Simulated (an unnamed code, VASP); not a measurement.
One calculation of KW, two programs

```
CELL_PARAMETERS angstrom
4.08863 0.00000 0.00000
-2.04432 3.54086 0.00000
0.00000 0.00000 5.85572
ATOMIC_POSITIONS crystal
K 0.00000 0.00000 0.00000
W 0.33333 0.66667 0.50000
```

Alike in both runs: task relaxation of cell and atoms; functional PBE; k mesh 6 × 6 × 4; occupations gaussian, width 0.1 eV; no spin polarisation.

|  | VASP | unnamed code |
| --- | --- | --- |
| version | VASP 6.6.1 | unnamed code |
| potentials or method | VASP PAW PBE potentials, release 64 (K_sv, W_sv) | scalar-relativistic, plane waves, PAW |
| plane-wave cutoff (eV) | 600 | 420 |
| valence electrons in the cell | 23 | 23 |

The unnamed code gave:

```
gap on the k mesh at the Fermi level, each at its own relaxed structure (eV) : none
relaxed volume (Å³/atom)                                                     : 22.05
relaxed cell length with the largest relative difference (Å)                 : 2.842
energy change over the relaxation (meV/atom)                                 : -1985
```

Which values does VASP return?

gap on the k mesh at the Fermi level, each at its own relaxed structure (eV): none; relaxed volume (Å³/atom): 22.11; relaxed cell length with the largest relative difference (Å): 2.845; energy change over the relaxation (meV/atom): -1974.

A gap of «none» marks a metal or a gap that the smearing closes.

Caveats: the volume moved by over 15 %. The runs have no spin-orbit coupling, so splittings on W are missing.

Run times:

|  | VASP | unnamed code |
| --- | --- | --- |
| wall time | not given | 36 s |
| run on | 1 core | 1 thread |
| processor | Intel Xeon 6975P-C (Granite Rapids) | AMD EPYC 7R43 (Zen 3) |
| launch command | `mpirun -np 1 vasp_std > vasp.out` | `dft run input.yaml --threads 1 --pin off --max-ram 2048MiB --backend cpu --events-out ev --progress --plain --runs-dir out` |

Each run was timed once on a shared host, so it is rough. The unnamed code's time covers its whole relaxation, of 11 steps. The unnamed code was a development build. These times show the scale of the cost.
